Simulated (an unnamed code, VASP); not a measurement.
## TaN in two plane-wave programs

Aim: how closely do two programs agree when they are given the same cell, functional and k mesh? The structure shown is the end of the unnamed-code relaxation below.

Program: the unnamed code. Level of theory: plane waves, with VASP 6.6.1 beside it; PBEsol. Results are calculated unless marked as measured.

### 1. Set-up

Symmetry: Fm-3m, No. 225, cubic system. The conventional cell has a = 4.375 Å, b = 4.375 Å, c = 4.375 Å, α = 90.00°, β = 90.00°, γ = 90.00°. Nearest to Ta lie 6 N at 2.19 Å. Nearest to N lie 6 Ta at 2.19 Å. Farther neighbours and most contacts between anions are not listed. That group holds within 0.01 Å; judged at 0.001 Å it is R-3m (No. 166).

### 2. The unnamed code: relaxation, PBEsol

The unnamed code runs on its PAW soft_1 files.

This run makes the geometry at which the two programs are then compared.

Contents of input.yaml:

```yaml
crystal:
  lattice:
    - [3.093204, 0.0, 0.0]
    - [-1.546602, 2.6787932431, 0.0]
    - [0.0, 0.0, 7.576772]
  atoms:
    - { symbol: Ta, position: [0.0, 0.0, 0.0] }
    - { symbol: Ta, position: [0.3333333, 0.6666667, 0.3333333] }
    - { symbol: Ta, position: [0.6666667, 0.3333333, 0.6666667] }
    - { symbol: "N", position: [0.0, 0.0, 0.5] }
    - { symbol: "N", position: [0.3333333, 0.6666667, 0.8333333] }
    - { symbol: "N", position: [0.6666667, 0.3333333, 0.1666667] }
kpoints:
  mp_grid: { grid: [16, 16, 6] }
scf:
  occupations: { method: fermi_dirac, width: 0.05 }
hamiltonian:
  xc: pbesol
  pseudopotentials: { kind: paw, paw: { folder: soft_1 }, xc_functional: pbe }
basis:
  ecutwfc: 600
output:
  forces: true
  stress: true
  write_density: true
  write_potential: true
  elf: true
  volumetric_format: npy
relax:
  f_tol: 0.005
  max_steps: 70
  cell: { stress_tol: 0.02, p_target: 0, fix: [a, b, alpha, beta, gamma] }
```

Run with:

```bash
$ dft run input.yaml --threads 4 --pin off --max-ram 10240MiB --backend cpu --events-out ev --progress --plain --runs-dir out
```

Numbers of over 12 decimals in the logs are rounded to 6 here.

What it wrote:

```text
Engine: dft, x86_64-unknown-linux-gnu
Pseudopotentials: kind: paw
Pseudopotential: Ta, paw, valence charge 13, recommended cutoff 420 eV (normal), soft_1/Ta.paw
Pseudopotential: N, paw, valence charge 5, recommended cutoff 420 eV (normal), soft_1/N.paw
Functional definition: PBEsol
  exchange = pbesol_x
  correlation = pbesol_c
Crystal: 6 atoms, lattice volume = 62.782 Å³
Basis set: ecut = 600 eV, 2119 PW (Γ), exchange–correlation on 50×50×128 points (8 copies of the dense FFT grid, shifted against one another)
Bands: 33, of which v1, the nominal top of the filled ones, is band 27 counted from 1 (26 counted from 0)
Symmetry: 36 space group operations
Space group: Fm-3m (ITA 225), of the structure as read, at distance tolerance 4.0e-5 Å
k-points: 162 of 1536
Non-local potential: Ta, projectors of the file, l = 0: 3, l = 1: 2, l = 2: 2, l = 3: 1
Non-local potential: N, projectors of the file, l = 0: 2, l = 1: 2, l = 2: 1
PAW form: soft (Blöchl's): semilocal exchange-correlation on the pseudo side does not see the compensation charge
PAW frozen core: Ta, regenerated for the run's functional, and the local potential with it (the file was generated under x = pbe(κ = 0.804, μ = 0.219515), c = pbe(β = 0.066725))
PAW frozen core: N, regenerated for the run's functional, and the local potential with it (the file was generated under x = pbe(κ = 0.804, μ = 0.219515), c = pbe(β = 0.066725))
PAW one-centre angular grid: Ta, 590 points (default); XC on 64 Gauss nodes
PAW one-centre angular grid: N, 110 points (default); XC on 64 Gauss nodes
Initial density: superposition of atomic densities (chi_scale 0.1, normalization cell, long waves kept (reshape's long-wave potential 0.00 eV rms))
Initial wavefunctions: pseudopotential atomic-orbital guess
Functional: x = pbesol(κ = 0.804, μ = 0.123457), c = pbesol(β = 0.046)
SCF iter   1: F=—  HF=-30564.232188 eV  |F-HF|=—  |Δ(HF+E_count)|=         —  Δρ=4.82e-2  dr2=1.43e0  ethr=3.10e-3  ⟨swp⟩=5.3  Hψ=21181  notcnv=0
preconditioner: auto → Kerker (q_TF=auto, 2.661 Å⁻¹)  [metal: Δε(μ)=0.010 eV  Ē_g=10.177 eV  σ=0.050 eV  W_gap=0.05  n_scr=24 (ndim 8)  ℏωp=25.7 eV  f_vac=0.000  D(μ)=2.37/eV (n_scr^D=24)]
SCF iter   2: F=—  HF=-30563.987661 eV  |F-HF|=—  |Δ(HF+E_count)|=   2.45e-1  Δρ=2.55e-2  dr2=1.78e-1  ethr=2.65e-3  ⟨swp⟩=2.1  Hψ=9101  notcnv=0  defer=73
SCF iter   3: F=—  HF=-30563.973446 eV  |F-HF|=—  |Δ(HF+E_count)|=   1.42e-2  Δρ=1.03e-2  dr2=2.95e-2  ethr=3.30e-4  ⟨swp⟩=2.0  Hψ=5947  notcnv=0  defer=83
SCF iter   4: F=—  HF=-30563.969679 eV  |F-HF|=—  |Δ(HF+E_count)|=   3.77e-3  Δρ=9.13e-4  dr2=4.50e-4  ethr=5.46e-5  ⟨swp⟩=1.7  Hψ=5837  notcnv=0  defer=83
SCF iter   5: F=—  HF=-30563.969666 eV  |F-HF|=—  |Δ(HF+E_count)|=   1.25e-5  Δρ=2.80e-4  dr2=5.19e-5  ethr=8.34e-7  ⟨swp⟩=2.0  Hψ=7719  notcnv=0  defer=83
SCF iter   6: F=—  HF=-30563.969644 eV  |F-HF|=—  |Δ(HF+E_count)|=   2.26e-5  Δρ=4.32e-5  dr2=1.03e-6  ethr=9.62e-8  ⟨swp⟩=2.0  Hψ=7729  notcnv=0  defer=82
SCF iter   7: F=-30563.969644 eV  HF=-30563.969644 eV  |F-HF|=1.73e-9  |Δ(HF+E_count)|=   1.63e-7  Δρ=4.37e-6  dr2=7.83e-9  ethr=1.85e-10  ⟨swp⟩=8.1  Hψ=34117  notcnv=0
SCF 1 converged in 7 iterations: F = -30563.969644 eV  dr2 = 7.83e-9
  greatest PAW one-centre occupation: 0.999 electrons in one spin orbital (limit 2), on the Ta atom at site 2 (counted from 0), in its partial waves of l = 0
relax step   1: F+E_penalty+E_count = -30563.96964360 eV  Δ(F+E_penalty+E_count) = +0.000e0 eV  max|allowed force component| = 1.546e-26 eV/Å  Δτ_max = 0.0000 Å  P = +0.043 GPa  Ω = 62.782 Å³  fix = [a, b, alpha, beta, gamma]  reactions: a -0.072, b -0.072 GPa  (7 SCF iters, dr2 threshold 1.00e-7 eV, accepted)
[...]
relax step   2: F+E_penalty+E_count = -30563.96967015 eV  Δ(F+E_penalty+E_count) = -2.654e-5 eV  max|allowed force component| = 1.780e-26 eV/Å  Δτ_max = 0.0000 Å  P = -0.243 GPa  Ω = 62.832 Å³  energy of the carried Pulay correction = -5.567e-6 eV  fix = [a, b, alpha, beta, gamma]  reactions: a -0.330, b -0.330 GPa  (4 SCF iters, dr2 threshold 1.87e-7 eV, accepted)
[...]
relax step   3: F+E_penalty+E_count = -30563.96967341 eV  Δ(F+E_penalty+E_count) = -3.265e-6 eV  max|allowed force component| = 1.055e-26 eV/Å  Δτ_max = 0.0000 Å  P = -0.186 GPa  Ω = 62.822 Å³  energy of the carried Pulay correction = -4.456e-6 eV  fix = [a, b, alpha, beta, gamma]  reactions: a -0.279, b -0.279 GPa  (4 SCF iters, dr2 threshold 1.16e-8 eV, accepted)
[...]
relax step   4: F+E_penalty+E_count = -30563.96967784 eV  Δ(F+E_penalty+E_count) = -4.425e-6 eV  max|allowed force component| = 1.122e-26 eV/Å  Δτ_max = 0.0000 Å  P = -0.186 GPa  Ω = 62.822 Å³  fix = [a, b, alpha, beta, gamma]  reactions: a -0.279, b -0.279 GPa  stress off target by 2.31e-4 GPa on what of the cell is left free  SCF on the basis re-selected at this cell (its energy is not comparable with the rows above)  (3 SCF iters)
basis re-selected at this cell: Δ(F+E_penalty+E_count) = -4.425e-6 eV, ΔP = +0.000 GPa vs the last step (what re-selecting the basis moved, of the pressure what is left beyond the Pulay correction that the steps carried, after the strain that the cell walked since its last selection, with what the two solves' SCF thresholds leave and, on support functions, any second-order correction that the steps lacked; it is no m [...]
SCF converged after 3 iterations
Free energy (F): -30563.969678 eV
Harris-Foulkes:  -30563.969678 eV  (|F-HF|=3.64e-12)
Internal energy: -30563.948901 eV  (E = F + TS)
E sigma→0 (E₀):  -30563.959289 eV
Entropy (-TS):   -0.020777 eV (-3.463 meV/atom)
Fermi energy:    21.759942 eV
--- Per-component energies (eV) ---
  E_band       = -128.355025
  E_kinetic    = 1576.876962
  E_local      = -1680.388307  (includes V_loc(G=0)·N_el)
  E_nonlocal   = 79.551226
  E_hartree    = 601.824470
  E_xc         = -1138.105650
  E_vxc        = -932.103545  (∫ρ·V_xc dr)
  E_paw        = -24914.177477  (= ΣΔE_a)
  E_vpaw       = -375.940432  (= ΣTr[D̂ρ^β])
  E_aug_tail   = 0.000126  (compensation charges beyond the density's cutoff)
  E_ewald      = -5090.255687
  E_core_change = 0.725435  (= ΣΔE_core)
  E_smearing   = -0.020777  (= −TS)
  E_closure    = 0.000000  (closes the sum)
  Σ components = -30563.969678   (vs F -30563.969678, Δ=0.00e0)
--- Forces (eV/Å), atoms counted from 1 ---
  atom   1  Ta    -0.00000000    -0.00000000     0.00000000
  atom   2  Ta    -0.00000000    -0.00000000     0.00000000
  atom   3  Ta     0.00000000     0.00000000     0.00000000
  atom   4  N     -0.00000000     0.00000000     0.00000000
  atom   5  N     -0.00000000     0.00000000     0.00000000
  atom   6  N      0.00000000     0.00000000    -0.00000000
  max |Σ_I F_I| component: 1.26e-26 eV/Å
--- Stress (GPa, compression-positive) ---
       -0.278598       0.000000       0.000000
        0.000000      -0.278598       0.000000
        0.000000       0.000000      -0.000231
  P = ⅓ Tr σ = -0.1858 GPa (-1.858 kbar)
--- Band table (eV; the first three rows and the last of 162) ---
  k-point 0: bands = [... 23 lower, 17.9197, 19.6094, 19.6191, 19.6191, 21.8234, 21.8234, 21.8297, 21.8297, ... 2 higher]
  k-point 1: bands = [... 23 lower, 17.6355, 19.7502, 19.7502, 19.8063, 21.2290, 21.7091, 21.7091, 22.1457, ... 2 higher]
  k-point 2: bands = [... 23 lower, 17.0184, 20.0590, 20.0590, 20.1178, 20.7688, 21.0554, 21.0554, 22.9542, ... 2 higher]
  k-point 161: bands = [... 23 lower, 14.9858, 21.3477, 21.3477, 21.6272, 21.7533, 22.4387, 22.4387, 24.7965, ... 2 higher]
--- Relaxed structure (3 steps of the walk, 3 accepted, 1 SCFs on fresh bases) ---
  F+E_penalty+E_count = -30563.96967784 eV   max|allowed force component| = 1.122e-26 eV/Å   (the final SCF, on the basis selected at the relaxed cell)
  cell:  # Å, volume = 62.8218 Å³
    - [3.093204, 0, 0]
    - [-1.546602, 2.678793, 0]
    - [0, 0, 7.581625]
  atoms:
    - { symbol: Ta, position: [0, 0, 0] }
    - { symbol: Ta, position: [0.333333, 0.666667, 0.333333] }
    - { symbol: Ta, position: [0.666667, 0.333333, 0.666667] }
    - { symbol: N, position: [0, 0, 0.5] }
    - { symbol: N, position: [0.333333, 0.666667, 0.833333] }
    - { symbol: N, position: [0.666667, 0.333333, 0.166667] }
```

Run time: 8.9 s. Hardware: 4 threads of AMD EPYC 9B45 (Zen 5), shared host; peak memory 0.79 GiB.

### 3. VASP: single point, PBEsol, pair 1

The same cell, functional, mesh and smearing now go to VASP, with its own data sets.

Lines of VASP's logs that name or quote its potential files are left out.

Contents of INCAR:

```
SYSTEM = TaN
PREC = Accurate
ENCUT = 600
EDIFF = 1E-06
NELM = 120
ISMEAR = -1
SIGMA = 0.05
LREAL = .FALSE.
ALGO = Normal
GGA = PS
NBANDS = 30
LASPH = .TRUE.
LORBIT = 11
LWAVE = .FALSE.
LCHARG = .FALSE.
ISIF = 2
GGA_COMPAT = .FALSE.
KPAR = 2
```

Contents of POSCAR:

```
TaN
1.0
    3.0932040000      0.0000000000      0.0000000000
   -1.5466020000      2.6787932431      0.0000000000
    0.0000000000      0.0000000000      7.5816248598
Ta N
3 3
Direct
    0.0000000000      1.0000000000      0.0000000000
    0.3333333333      0.6666666667      0.3333333333
    0.6666666667      0.3333333333      0.6666666667
    0.0000000000      1.0000000000      0.5000000000
    0.3333333333      0.6666666667      0.8333333333
    0.6666666667      0.3333333333      0.1666666667
```

Contents of KPOINTS:

```
Automatic mesh
0
Gamma
16 16 6
0 0 0
```

PAW data sets: Ta_pv and N (PBE family, release 64).

Run with:

```bash
$ mpirun -np 2 vasp_std
```

What it wrote:

```text
[banner, memory and clock lines left out]
running    2 mpi-ranks, on    1 nodes
 distrk:  each k-point on    1 cores,    2 groups
 distr:  one band on    1 cores,    1 groups

 POSCAR found type information on POSCAR TaN
 POSCAR found :  2 types and       6 ions
|                                                                             |
|               ----> ADVICE to this user running VASP <----                  |
|                                                                             |
|     You enforced a specific xc type in the INCAR file but a different       |
|     [... a line on the potential file left out ...]
|     I HOPE YOU KNOW WHAT YOU ARE DOING!                                     |
|                                                                             |

 LDA part: xc-table for (Slater+PW92), standard interpolation
 POSCAR, INCAR and KPOINTS ok, starting setup
 FFT: planning ... GRIDC
 FFT: planning ... GRID_SOFT
 FFT: planning ... GRID
 WAVECAR not read
 entering main loop
       N       E                     dE             d eps       ncg     rms          rms(c)
DAV:   1     0.478388227899E+03    0.47839E+03   -0.28754E+04  9720   0.189E+03
DAV:   2    -0.446462799347E+02   -0.52303E+03   -0.50554E+03 11004   0.523E+02
DAV:   3    -0.771797859938E+02   -0.32534E+02   -0.31633E+02 12208   0.122E+02
DAV:   4    -0.780023439449E+02   -0.82256E+00   -0.78710E+00 12650   0.168E+01
DAV:   5    -0.780210115746E+02   -0.18668E-01   -0.18578E-01 12414   0.189E+00    0.434E+01
DAV:   6    -0.699578279251E+02    0.80632E+01   -0.46096E+01 12274   0.388E+01    0.197E+01
DAV:   7    -0.697180823052E+02    0.23975E+00   -0.22101E+00 11642   0.842E+00    0.941E+00
DAV:   8    -0.696605208073E+02    0.57561E-01   -0.20291E-01 11732   0.313E+00    0.663E-01
DAV:   9    -0.696532784101E+02    0.72424E-02   -0.44301E-02 12080   0.990E-01    0.213E-01
DAV:  10    -0.696531192073E+02    0.15920E-03   -0.57192E-03 12548   0.542E-01    0.106E-01
DAV:  11    -0.696528624805E+02    0.25673E-03   -0.85390E-04 12226   0.167E-01    0.281E-02
DAV:  12    -0.696528575099E+02    0.49706E-05   -0.13726E-04 13936   0.633E-02    0.634E-03
DAV:  13    -0.696528568208E+02    0.68903E-06   -0.56551E-06 10776   0.136E-02
   1 F= -.69652857E+02 E0= -.69642454E+02  d E =-.208048E-01
```

From OUTCAR (step 3):

```text
ion  position               nearest neighbor table
   1  0.000  0.000  0.000-   5 2.19   6 2.19   6 2.19   5 2.19   6 2.19   5 2.19   2 3.09   3 3.09
                             2 3.09   3 3.09   3 3.09   2 3.09
   2  0.333  0.667  0.333-   6 2.19   6 2.19   6 2.19   4 2.19   4 2.19   4 2.19   1 3.09   1 3.09
                             1 3.09   3 3.09   3 3.09   3 3.09
   3  0.667  0.333  0.667-   5 2.19   5 2.19   5 2.19   4 2.19   4 2.19   4 2.19   1 3.09   1 3.09
                             1 3.09   2 3.09   2 3.09   2 3.09
   4  0.000  0.000  0.500-   2 2.19   3 2.19   3 2.19   2 2.19   3 2.19   2 2.19
   5  0.333  0.667  0.833-   3 2.19   3 2.19   3 2.19   1 2.19   1 2.19   1 2.19
   6  0.667  0.333  0.167-   2 2.19   2 2.19   2 2.19   1 2.19   1 2.19   1 2.19

  LATTYP: Found a hexagonal cell.
 ALAT       =     3.0932040000
 C/A-ratio  =     2.4510587920

 Subroutine GETGRP returns: Found 12 space group operations
 (whereof 12 operations were pure point group operations)

The static configuration has the point symmetry D_3d.

 Found    162 irreducible k-points:

   k-points           NKPTS =    162   k-points in BZ     NKDIM =    162   number of bands    NBANDS=     30

   dimension x,y,z NGX =    28 NGY =   28 NGZ =   64
   dimension x,y,z NGXF=    56 NGYF=   56 NGZF=  128

   ENCUT  =  600.0 eV  44.10 Ry    6.64 a.u.   6.18  6.18 15.14*2*pi/ulx,y,z

   NELECT =      48.0000    total number of electrons

 k-points in reciprocal lattice and weights: Automatic mesh
   0.00000000  0.00000000  0.00000000       0.001
   0.06250000 -0.00000000  0.00000000       0.004
   0.12500000 -0.00000000  0.00000000       0.004
   0.18750000 -0.00000000  0.00000000       0.004
   0.25000000 -0.00000000  0.00000000       0.004
   0.31250000  0.00000000  0.00000000       0.004
   0.37500000 -0.00000000  0.00000000       0.004
   0.43750000 -0.00000000  0.00000000       0.004
   0.50000000 -0.00000000  0.00000000       0.002
[...]
0.37500000  0.25000000  0.50000000       0.004
   0.31250000  0.31250000  0.50000000       0.004

 average (electrostatic) potential at core
       1 -34.3974       2 -34.3974       3 -34.3974       4 -61.1974       5 -61.1974
       6 -61.1974

 E-fermi :   9.5361

 k-point     1 :       0.0000    0.0000    0.0000
  band No.  band energies     occupation
    ...
     22       7.3720      2.00000
     23       7.3816      2.00000
     24       7.3816      2.00000
     25       9.5796      0.59038
     26       9.5796      0.59035
     27       9.6143      0.34574
     28       9.6143      0.34573
     29      10.1738      0.00001
     30      10.1738      0.00001

 k-point     2 :       0.0625   -0.0000    0.0000
  band No.  band energies     occupation
    ...
     22       7.3964      2.00000
     23       7.6202      2.00000
     24       7.6399      2.00000
     25       8.9718      1.99997
     26       9.4007      1.87481
     27       9.7915      0.01202
     28       9.8256      0.00609
     29      10.0625      0.00005
     30      10.5335      0.00000

 k-point     3 :       0.1250   -0.0000    0.0000
  band No.  band energies     occupation
    ...
     22       7.4370      2.00000
     23       8.0608      2.00000
     24       8.1344      2.00000
     25       8.1413      2.00000
     26       9.4290      1.78960
     27       9.6523      0.17812
     28      10.3674      0.00000
     29      10.9922      0.00000
     30      11.1666      0.00000

  Total        0.3402336      0.3402336      0.4535366      0.0000000     -0.0000000      0.0000000
  in kB        8.6771630      8.6771630     11.5667911      0.0000000     -0.0000000      0.0000000
  external PRESSURE =       9.6403724 kB  Pullay stress =       0.0000000 kB

  energy-cutoff  :      600.00
  volume of cell :       62.82
      direct lattice vectors                 reciprocal lattice vectors
     3.093204000  0.000000000  0.000000000     0.323289379  0.186651210  0.000000000
    -1.546602000  2.678793243  0.000000000     0.000000000  0.373302420  0.000000000
     0.000000000  0.000000000  7.581624860     0.000000000  0.000000000  0.131897848

 POSITION                                       TOTAL-FORCE (eV/Angst)
 -----------------------------------------------------------------------------------
      0.00000      0.00000      0.00000         0.000000     -0.000000     -0.000000
     -0.00000      1.78586      2.52721         0.000000     -0.000000     -0.000000
      1.54660      0.89293      5.05442        -0.000000      0.000000     -0.000000
      0.00000      0.00000      3.79081        -0.000000     -0.000000     -0.000000
     -0.00000      1.78586      6.31802        -0.000000     -0.000000     -0.000000
      1.54660      0.89293      1.26360        -0.000000      0.000000      0.000000
 -----------------------------------------------------------------------------------
    total drift:                               -0.000000      0.000000      0.000000

  FREE ENERGIE OF THE ION-ELECTRON SYSTEM (eV)
  ---------------------------------------------------
  free  energy   TOTEN  =       -69.6528568208 eV

  energy  without entropy=      -69.6320519728  energy(sigma->0) =      -69.64245440

 total charge
# of ion       s       p       d       tot
------------------------------------------
    1        0.278   6.232   2.478   8.988
    2        0.278   6.232   2.478   8.988
    3        0.278   6.232   2.478   8.988
    4        1.220   2.530   0.000   3.750
    5        1.220   2.530   0.000   3.750
    6        1.220   2.530   0.000   3.750
--------------------------------------------------
tot          4.494  26.285   7.435  38.214

[... 3 further parts left out ...]
```

The run ends at a pressure of 0.96 GPa.

### 4. Differences

Known differences besides the potentials themselves: the data sets hold 54 valence electrons in the unnamed code (on its PAW soft_1 files) and 48 in VASP; the unnamed code makes its cores anew for this functional, VASP keeps those of its PBE data sets; the unnamed code's pressure holds a Pulay correction, VASP's none. Total energies have different zeros and are not compared.

Both answers:

| quantity | unnamed code | VASP | difference |
| --- | --- | --- | --- |
| pressure (GPa) | -0.19 | 0.96 | -1.15 |

### 5. Further runs

Further runs change the set-up of one program: the unnamed code's method, potentials or start, or VASP's data sets, cutoff or form of LDA. The table gives that difference for each run.

| run | pressure (GPa) |
| --- | --- |
| as above | -1.1 |
| VASP with the data sets Ta_sv_GW and N | -0.33 |

### 6. The unnamed code: relaxation, PBEsol

This run makes the geometry at which the two programs are then compared. The cell compared in this pair holds 62.10 Å³, against 62.82 Å³ for the pair before.

The structure compared here is the end of the unnamed-code relaxation.

input.yaml: that of step 2 with these lines changed.

```diff
@@ -2,5 +2,5 @@
   lattice:
-    - [3.093204, 0.0, 0.0]
-    - [-1.546602, 2.6787932431, 0.0]
-    - [0.0, 0.0, 7.576772]
+    - [3.03133992, 0.0, 0.0]
+    - [-1.51566996, 2.6252173782, 0.0]
+    - [0.0, 0.0, 7.667693264]
   atoms:
@@ -24,6 +24,2 @@
   stress: true
-  write_density: true
-  write_potential: true
-  elf: true
-  volumetric_format: npy
 relax:
```

Run with:

```bash
$ dft run input.yaml --threads 4 --pin off --max-ram 10240MiB --backend cpu --events-out ev --progress --plain --runs-dir out
```

What it wrote:

```text
[...]
Crystal: 6 atoms, lattice volume = 61.019 Å³
Basis set: ecut = 600 eV, 2035 PW (Γ), exchange–correlation on 50×50×128 points (8 copies of the dense FFT grid, shifted against one another)
Bands: 33, of which v1, the nominal top of the filled ones, is band 27 counted from 1 (26 counted from 0)
Symmetry: 36 space group operations
[...]
k-points: 162 of 1536
[...]
cell:  # Å, volume = 62.0976 Å³
    - [3.031340, 0, 0]
    - [-1.515670, 2.625217, 0]
    - [0, 0, 7.803239]
  atoms:
    - { symbol: Ta, position: [0, 0, 0] }
    - { symbol: Ta, position: [0.333333, 0.666667, 0.333333] }
    - { symbol: Ta, position: [0.666667, 0.333333, 0.666667] }
    - { symbol: N, position: [0, 0, 0.500000] }
    - { symbol: N, position: [0.333333, 0.666667, 0.833333] }
    - { symbol: N, position: [0.666667, 0.333333, 0.166667] }
[key lines of the parts left out:]
SCF converged after 4 iterations
Free energy (F): -30563.923324 eV
Fermi energy:    22.011748 eV
P = ⅓ Tr σ = 4.1631 GPa (41.631 kbar)
```

It took 8.9 s on 4 threads of AMD EPYC 9B45 (Zen 5), shared host; peak memory 0.77 GiB.

(Part 1 of 2 ends here.)

[Lines on the potential files, build, host, timing and source positions are cut from VASP's logs without a mark.]

[Logs are printed without paths, hosts, clocks, repeated set-up lines and the standing remarks that a program may print on its own settings, such as how far it seeks lower states.]

[Hosts, paths, dates, database ids (printed as entryN), source tags and the programs' standing remarks are cut or masked in the printed files.]

[VASP runs that did not converge can be left out without a line of their own.]
